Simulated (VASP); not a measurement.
# NiMoIrPdW (P3m1) in VASP: a series of runs

Aim: see how the results for NiMoIrPdW move with the level of theory and the settings. Levels: PBEsol, PBE. Tasks: band structure, density of states, optical spectrum.

Everything below comes from runs of VASP 6.6.1. Logs are shortened: lines on timing, memory, paths and dates and some standing lists are left out, and cuts for length are marked.

## (1) The structure

It takes space group P3m1 (No. 156, trigonal). Conventional cell: a = 4.068 Å, b = 4.068 Å, c = 5.389 Å, α = 90.00°, β = 90.00°, γ = 120.00°. Ni (site symmetry 3m) has 3 Mo at 2.35 Å and 3 Ir at 2.66 Å as nearest neighbours. Around Mo (site symmetry 3m) lie 3 Ni at 2.35 Å and 3 Ir at 2.67 Å and 1 Pd at 2.68 Å. Pd (site symmetry 3m) is surrounded by 3 W at 2.65 Å and 2 Mo at 2.68 to 2.71 Å and 3 Ir at 2.74 Å. Around Ir (site symmetry 3m) lie 2 W at 2.63 to 2.75 Å and 3 Ni at 2.66 Å and 3 Mo at 2.67 Å and 3 Pd at 2.74 Å. W (site symmetry 3m) is surrounded by 2 Ir at 2.63 to 2.75 Å and 3 Pd at 2.65 Å and 3 Mo at 2.78 Å and 3 Ni at 2.79 Å.

The cell was built by a generator and needn't be a form met in nature.

## (2) Band structure, PBEsol, collinear spin, ferromagnetic start

Input file POSCAR:

```
NiMoIrPdW                               
1.0
    4.0683981289      0.0000022523      0.0000011506
   -2.0342020548      3.5233372977     -0.0000011506
    0.0000015358     -0.0000008867      5.3890171774
  Ni              Mo              Pd              Ir              W             
     1     1     1     1     1
Direct
     0.9999998657944513    0.0000001342056056    0.9569624476399228
     0.6666665809471465    0.3333334190526203    0.9618332083499990
     0.6666668844948418    0.3333331155049678    0.4637820180267049
     0.3333334249418560    0.6666665750583448    0.7253843453873704
     0.3333332438217045    0.6666667561784619    0.2364879805960049
```

Input file INCAR.step1:

```
SYSTEM = NiMoIrPdW
PREC = Accurate ; ENCUT = 520
EDIFF = 1E-7 ; ISMEAR = -1
SIGMA = 0.05 ; LREAL = .False.
LASPH = .True. ; NELM = 120
ALGO = Normal ; ISIF = 2
LWAVE = .False. ; LCHARG = .True.
ISPIN = 2 ; MAGMOM = 1 1 0 0.6 0
LORBIT = 11 ; LMAXMIX = 4
GGA = PS ; KPAR = 4
```

Input file KPOINTS.step1:

```
regular mesh
0
Gamma
  8 8 5
  0 0 0
```

Input file INCAR.step2:

```
SYSTEM = NiMoIrPdW
PREC = Accurate ; ENCUT = 520
EDIFF = 1E-7 ; ISMEAR = 0
SIGMA = 0.05 ; LREAL = .False.
LASPH = .True. ; NELM = 120
ALGO = Normal ; ISIF = 2
LWAVE = .False. ; LCHARG = .False.
ISPIN = 2 ; MAGMOM = 1 1 0 0.6 0
LORBIT = 11 ; LMAXMIX = 4
GGA = PS ; KPAR = 4
ICHARG = 11
```

Input file KPOINTS.step2:

```
path GMKGALHA,LM,KH
15
line-mode
reciprocal
 0.0000000000  0.0000000000  0.0000000000  G
 0.5000000000  0.0000000000  0.0000000000  M

 0.5000000000  0.0000000000  0.0000000000  M
 0.3333333333  0.3333333333  0.0000000000  K

 0.3333333333  0.3333333333  0.0000000000  K
 0.0000000000  0.0000000000  0.0000000000  G

 0.0000000000  0.0000000000  0.0000000000  G
 0.0000000000  0.0000000000  0.5000000000  A

 0.0000000000  0.0000000000  0.5000000000  A
 0.5000000000  0.0000000000  0.5000000000  L

 0.5000000000  0.0000000000  0.5000000000  L
 0.3333333333  0.3333333333  0.5000000000  H

 0.3333333333  0.3333333333  0.5000000000  H
 0.0000000000  0.0000000000  0.5000000000  A

 0.5000000000  0.0000000000  0.5000000000  L
 0.5000000000  0.0000000000  0.0000000000  M

 0.3333333333  0.3333333333  0.0000000000  K
 0.3333333333  0.3333333333  0.5000000000  H
```

Potentials or basis: VASP PAW PBE potentials, release 64 (Ni, Mo_sv, Pd, Ir, W_sv).

On the command line:

```sh
$ cat potpaw_PBE.64/Ni/POTCAR potpaw_PBE.64/Mo_sv/POTCAR potpaw_PBE.64/Pd/POTCAR potpaw_PBE.64/Ir/POTCAR potpaw_PBE.64/W_sv/POTCAR > POTCAR
$ cp INCAR.step1 INCAR
$ cp KPOINTS.step1 KPOINTS
$ mpirun -np 4 vasp_std > vasp.out
$ cp INCAR.step2 INCAR
$ cp KPOINTS.step2 KPOINTS
$ mpirun -np 4 vasp_std > vasp.out
```

OUTCAR:

```text
SYSTEM = NiMoIrPdW
   PREC = Accurate
   ENCUT = 520
   EDIFF = 1E-7
   ISMEAR = 0
   LREAL = .False.
   LASPH = .True.
   NELM = 120
   ISIF = 2
   ISPIN = 2
   LORBIT = 11
   GGA = PS
   ICHARG = 11

 ion  position               nearest neighbor table
   1  1.000  0.000  0.957-   2 2.35   2 2.35   2 2.35   4 2.66   4 2.66   4 2.66   5 2.79   5 2.79
                             5 2.79
   2  0.667  0.333  0.962-   1 2.35   1 2.35   1 2.35   4 2.67   4 2.67   4 2.67   3 2.68   3 2.71
                             5 2.78   5 2.78   5 2.78
   3  0.667  0.333  0.464-   5 2.65   5 2.65   5 2.65   2 2.68   2 2.71   4 2.74   4 2.74   4 2.74

   4  0.333  0.667  0.725-   5 2.63   1 2.66   1 2.66   1 2.66   2 2.67   2 2.67   2 2.67   3 2.74
                             3 2.74   3 2.74   5 2.75
   5  0.333  0.667  0.236-   4 2.63   3 2.65   3 2.65   3 2.65   4 2.75   2 2.78   2 2.78   2 2.78
                             1 2.79   1 2.79   1 2.79

  LATTYP: Found a hexagonal cell.
 ALAT       =     4.0683981289
 C/A-ratio  =     1.3246041824

  Lattice vectors:

 A1 = (   4.0683981289,   0.0000022523,   0.0000011506)
 A2 = (  -2.0342020548,   3.5233372977,  -0.0000011506)
 A3 = (   0.0000015358,  -0.0000008867,   5.3890171774)

Analysis of symmetry for initial positions (statically):
=====================================================================
 Subroutine PRICEL returns:
 Original cell was already a primitive cell.

 Routine SETGRP: Setting up the symmetry group for a
 hexagonal supercell.

 Subroutine GETGRP returns: Found  6 space group operations
 (whereof  6 operations were pure point group operations)
 out of a pool of 24 trial point group operations.

The static configuration has the point symmetry C_3v.

Analysis of symmetry for dynamics (positions and initial velocities):
=====================================================================
 Subroutine PRICEL returns:
 Original cell was already a primitive cell.

 Routine SETGRP: Setting up the symmetry group for a
 hexagonal supercell.

 Subroutine GETGRP returns: Found  6 space group operations
 (whereof  6 operations were pure point group operations)
 out of a pool of 24 trial point group operations.

The dynamic configuration has the point symmetry C_3v.

Analysis of structural, dynamic, and magnetic symmetry:
=====================================================================
 Subroutine PRICEL returns:
 Original cell was already a primitive cell.

 Routine SETGRP: Setting up the symmetry group for a
 hexagonal supercell.

 Subroutine GETGRP returns: Found  6 space group operations
 (whereof  6 operations were pure point group operations)
 out of a pool of 24 trial point group operations.

The overall configuration has the point symmetry C_3v.

 Subroutine INISYM returns: Found  6 space group operations
 (whereof  6 operations are pure point group operations),
 and found     1 'primitive' translations

----------------------------------------------------------------------------------------

                                     Primitive cell

  volume of cell :      77.2480

  direct lattice vectors                    reciprocal lattice vectors
     4.068398129  0.000002252  0.000001151     0.245796908  0.141911073 -0.000000047
    -2.034202055  3.523337298 -0.000001151    -0.000000157  0.283821728  0.000000047
     0.000001536 -0.000000887  5.389017177    -0.000000052  0.000000030  0.185562593

  length of vectors
     4.068398129  4.068400633  5.389017177     0.283821903  0.283821728  0.185562593

  position of ions in fractional coordinates (direct lattice)
     0.999999866  0.000000134  0.956962448
     0.666666581  0.333333419  0.961833208
     0.666666884  0.333333116  0.463782018
     0.333333425  0.666666575  0.725384345
     0.333333244  0.666666756  0.236487981

  ion indices of the primitive-cell ions
   primitive index   ion index
                 1           1
                 2           2
                 3           3
                 4           4
[... 20 lines left out ...]

 Following reciprocal coordinates:
            Coordinates               Weight
  0.000000  0.000000  0.000000      0.007407
  0.035714  0.000000  0.000000      0.007407
  0.071429  0.000000  0.000000      0.007407
  0.107143  0.000000  0.000000      0.007407
  0.142857  0.000000  0.000000      0.007407
  0.178571  0.000000  0.000000      0.007407
[... 16 lines left out ...]
  0.416667  0.166667  0.000000      0.007407
  0.404762  0.190476  0.000000      0.007407
 [... further k-points ...]
   k-points           NKPTS =    135   k-points in BZ     NKDIM =    135   number of bands    NBANDS=     35
   number of dos      NEDOS =    301   number of ions     NIONS =      5
   total plane-waves  NPLWV =  36000
   dimension x,y,z NGX =    30 NGY =   30 NGZ =   40
   dimension x,y,z NGXF=    60 NGYF=   60 NGZF=   80
   ions per type =               1   1   1   1   1
   NGX,Y,Z   is equivalent  to a cutoff of  12.26, 12.26, 12.34 a.u.
   NGXF,Y,Z  is equivalent  to a cutoff of  24.52, 24.52, 24.68 a.u.
 SYSTEM =  NiMoIrPdW
   PREC   = accura    normal or accurate (medium, high low for compatibility)
   ISTART =      0    job   : 0-new  1-cont  2-samecut
   ICHARG =     11    charge: 1-file 2-atom 10-const
   ISPIN  =      2    spin polarized calculation?
   LNONCOLLINEAR =      F non collinear calculations
   LSORBIT =      F    spin-orbit coupling
   LASPH  =      T    aspherical Exc in radial PAW
   ENCUT  =  520.0 eV  38.22 Ry    6.18 a.u.   7.56  7.56 10.02*2*pi/ulx,y,z
   NELM   =    120;   NELMIN=  2; NELMDL=  0     # of ELM steps
   EDIFF  = 0.1E-06   stopping-criterion for ELM
   LREAL  =      F    real-space projection
   EDIFFG = 0.1E-05   stopping-criterion for IOM
   NSW    =      0    number of steps for IOM
   IBRION =     -1    ionic relax: 0-MD 1-quasi-New 2-CG
   NFREE  =      0    steps in history (QN), initial steepest desc. (CG)
   ISIF   =      2    stress and relaxation
   ISYM   =      2    0-nonsym 1-usesym 2-fastsym
   POTIM  = 0.5000    time-step for ionic-motion
   TEBEG  =    0.0;   TEEND  =   0.0 temperature during run
   PSTRESS=    0.0 pullay stress
   NELECT =      57.0000    total number of electrons
   NUPDOWN=      -1.0000    fix difference up-down
   EMIN   =  10.00;   EMAX   =-10.00  energy-range for DOS
   EFERMI =   0.00;   METHOD = LEGACY
   ISMEAR =     0;   SIGMA  =   0.05  broadening in eV -4-tet -1-fermi 0-gaus
   EFERMI_NEDOS =   21; number of points for ismear=-14 and -15
   IALGO  =     38    algorithm
   IMIX   =      4    mixing-type and parameters
     AMIX     =   0.40;   BMIX     =  1.00
     AMIX_MAG =   1.60;   BMIX_MAG =  1.00
  volume/ion in A,a.u.               =      15.45       104.26
  Fermi-wavevector in a.u.,A,eV,Ry     =   1.479349  2.795564 29.775991  2.188474
  Thomas-Fermi vector in A             =   2.593518
   LORBIT       =     11    0 simple, 1 ext, 2 COOP (PROOUT), +10 PAW based schemes
   GGA     = PS    functional components
   LHFCALC =     F    Hartree Fock is set to
   AEXX    =    0.0000 exact exchange contribution
   IVDW    =     0    specifies the selected vdW correction
   LEPSILON=     F    determine dielectric tensor
   LRPA    =     F    only Hartree local field effects (RPA)
 spin polarized calculation
 Gauss-broadening in eV      SIGMA  =   0.05
  energy-cutoff  :      520.00
  volume of cell :       77.25
 maximum number of plane-waves:      2107

 number of electron      56.9999991 magnetization       0.0000094

 Free energy of the ion-electron system (eV)
  ---------------------------------------------------
  ext. energy  EPLUGINS =         0.00000000
  ---------------------------------------------------
  free energy    TOTEN  =       -46.55403427 eV

  energy without entropy =      -46.54917061  energy(sigma->0) =      -46.55160244

 E-fermi :   9.4324     XC(G=0): -13.0169

 val. band max:        9.4265779172   @ k =   0.0476   0.0476   0.5000
 cond. band min:       9.4402410398   @ k =   0.0000   0.0000   0.4286
 fundamental gap:      0.0136631226
 Fermi energy:         9.4323550433

 spin component 1

 k-point     1 :       0.0000    0.0000    0.0000
  band No.  band energies     occupation
      1     -64.6067      1.00000
      2     -51.3116      1.00000
      3     -28.8611      1.00000
      4     -28.7665      1.00000
      5     -28.7665      1.00000
      6     -25.5260      1.00000
[... 901 lines left out ...]
     34      11.7094      0.00000
     35      12.1345      0.00000

 [... further k-points ...]

 spin component 2

 k-point     1 :       0.0000    0.0000    0.0000
  band No.  band energies     occupation
      1     -64.6067      1.00000
      2     -51.3116      1.00000
      3     -28.8611      1.00000
      4     -28.7665      1.00000
      5     -28.7665      1.00000
      6     -25.5260      1.00000
[... 901 lines left out ...]
     34      11.7095      0.00000
     35      12.1451      0.00000

 [... further k-points ...]

------------------------ aborting loop because EDIFF is reached ----------------------------------------

  FORCE on cell =-STRESS in cart. coord.  units (eV):
  Direction    XX          YY          ZZ          XY          YZ          ZX
  --------------------------------------------------------------------------------------
  -------------------------------------------------------------------------------------
  Total        2.3603758      2.3603789      2.5722512     -0.0000007     -0.0000008      0.0000014
  in kB       48.9558237     48.9558874     53.3502650     -0.0000144     -0.0000168      0.0000290
  external PRESSURE =      50.4206587 kB  Pullay stress =       0.0000000 kB

 VOLUME and BASIS-vectors are now :
 -----------------------------------------------------------------------------
  energy-cutoff  :      520.00
  volume of cell :       77.25
      direct lattice vectors                 reciprocal lattice vectors
     4.068398129  0.000002252  0.000001151     0.245796908  0.141911073 -0.000000047
    -2.034202055  3.523337298 -0.000001151    -0.000000157  0.283821728  0.000000047
     0.000001536 -0.000000887  5.389017177    -0.000000052  0.000000030  0.185562593

 POSITION                                       TOTAL-FORCE (eV/Angst)
 -----------------------------------------------------------------------------------
      4.06840      0.00000      5.15709         0.000000     -0.000000      0.049047
      2.03420      1.17445      5.18334         0.000000     -0.000000      0.445122
      2.03420      1.17445      2.49933         0.000000     -0.000000      0.207243
     -0.00000      2.34889      3.90911        -0.000000      0.000000     -0.495032
     -0.00000      2.34889      1.27444        -0.000000      0.000000     -0.206380
 -----------------------------------------------------------------------------------
    total drift:                               -0.001950      0.001075     -0.044005

  FREE ENERGIE OF THE ION-ELECTRON SYSTEM (eV)
  ---------------------------------------------------
  free  energy   TOTEN  =       -46.5540342652 eV

  energy  without entropy=      -46.5491706113  energy(sigma->0) =      -46.55160244

 total charge

# of ion       s       p       d       tot
------------------------------------------
    1        0.570   0.572   8.426   9.569
    2        2.407   6.235   4.018  12.660
    3        0.606   0.586   8.445   9.637
    4        0.738   0.601   7.038   8.378
    5        2.405   6.243   3.269  11.916
--------------------------------------------------
tot          6.727  14.237  31.196  52.160

 magnetization (x)

# of ion       s       p       d       tot
------------------------------------------
    1       -0.000  -0.000   0.000   0.000
    2       -0.000  -0.000  -0.000  -0.000
    3        0.000   0.000  -0.000   0.000
    4        0.000   0.000   0.000   0.000
    5        0.000  -0.000   0.000   0.000
--------------------------------------------------
tot         -0.000  -0.000   0.000   0.000
```

It took 2.5 min on 4 MPI ranks of Intel Xeon 6975P-C (Granite Rapids), shared host; peak memory 0.71 GiB.

Results:

| Item | Value |
| --- | --- |
| Band gap along the path | none (metal or under the smearing width) |
| Net moment | 0.00 μB per cell |

Levels at the corners of the path, in eV from the Fermi level:
Spin up:
```tsv
point	band 24	band 25	band 26	band 27	band 28	band 29	band 30	band 31	band 32	band 33
Γ	-1.79	-1.79	-1.02	-0.81	-0.81	0.88	0.88	1.90	1.90	3.19
M	-1.65	-1.48	-1.09	-0.55	-0.25	0.99	1.24	1.34	1.64	1.98
M	-1.65	-1.48	-1.09	-0.55	-0.25	0.99	1.24	1.34	1.64	1.98
K	-1.79	-1.59	-1.49	-1.35	0.28	0.33	0.47	1.14	1.48	2.08
K	-1.79	-1.59	-1.49	-1.35	0.28	0.33	0.47	1.14	1.48	2.08
Γ	-1.79	-1.79	-1.02	-0.81	-0.81	0.88	0.88	1.90	1.90	3.19
Γ	-1.79	-1.79	-1.02	-0.81	-0.81	0.88	0.88	1.90	1.90	3.19
A	-1.52	-1.52	-0.87	-0.32	-0.32	-0.15	-0.15	0.97	2.41	2.41
A	-1.52	-1.52	-0.87	-0.32	-0.32	-0.15	-0.15	0.97	2.41	2.41
L	-1.94	-1.76	-1.73	-0.94	-0.93	-0.37	0.02	0.41	1.16	1.50
L	-1.94	-1.76	-1.73	-0.94	-0.93	-0.37	0.02	0.41	1.16	1.50
H	-2.05	-2.01	-1.82	-1.11	-0.96	-0.58	-0.26	0.76	1.23	1.89
H	-2.05	-2.01	-1.82	-1.11	-0.96	-0.58	-0.26	0.76	1.23	1.89
A	-1.52	-1.52	-0.87	-0.32	-0.32	-0.15	-0.15	0.97	2.41	2.41
L	-1.94	-1.76	-1.73	-0.94	-0.93	-0.37	0.02	0.41	1.16	1.50
M	-1.65	-1.48	-1.09	-0.55	-0.25	0.99	1.24	1.34	1.64	1.98
K	-1.79	-1.59	-1.49	-1.35	0.28	0.33	0.47	1.14	1.48	2.08
H	-2.05	-2.01	-1.82	-1.11	-0.96	-0.58	-0.26	0.76	1.23	1.89
```
Spin down:
| point | band 26 | band 27 | band 28 | band 29 | band 30 | band 31 |
| --- | --- | --- | --- | --- | --- | --- |
| Γ | -1.02 | -0.81 | -0.81 | 0.88 | 0.88 | 1.90 |
| M | -1.09 | -0.55 | -0.25 | 0.99 | 1.24 | 1.34 |
| M | -1.09 | -0.55 | -0.25 | 0.99 | 1.24 | 1.34 |
| K | -1.49 | -1.35 | 0.28 | 0.33 | 0.47 | 1.14 |
| K | -1.49 | -1.35 | 0.28 | 0.33 | 0.47 | 1.14 |
| Γ | -1.02 | -0.81 | -0.81 | 0.88 | 0.88 | 1.90 |
| Γ | -1.02 | -0.81 | -0.81 | 0.88 | 0.88 | 1.90 |
| A | -0.87 | -0.32 | -0.32 | -0.15 | -0.15 | 0.97 |
| A | -0.87 | -0.32 | -0.32 | -0.15 | -0.15 | 0.97 |
| L | -1.73 | -0.94 | -0.93 | -0.37 | 0.02 | 0.41 |
| L | -1.73 | -0.94 | -0.93 | -0.37 | 0.02 | 0.41 |
| H | -1.82 | -1.11 | -0.96 | -0.58 | -0.26 | 0.76 |
| H | -1.82 | -1.11 | -0.96 | -0.58 | -0.26 | 0.76 |
| A | -0.87 | -0.32 | -0.32 | -0.15 | -0.15 | 0.97 |
| L | -1.73 | -0.94 | -0.93 | -0.37 | 0.02 | 0.41 |
| M | -1.09 | -0.55 | -0.25 | 0.99 | 1.24 | 1.34 |
| K | -1.49 | -1.35 | 0.28 | 0.33 | 0.47 | 1.14 |
| H | -1.82 | -1.11 | -0.96 | -0.58 | -0.26 | 0.76 |

Caveat: the log is that of the step along the path at fixed density, whose energy, stress, charges and moments have no meaning; the PAW data sets were made with another functional, which shifts forces and pressure a little; spin-orbit coupling is left out, which moves the levels of the heavy elements.

[end of part 1 of 3]
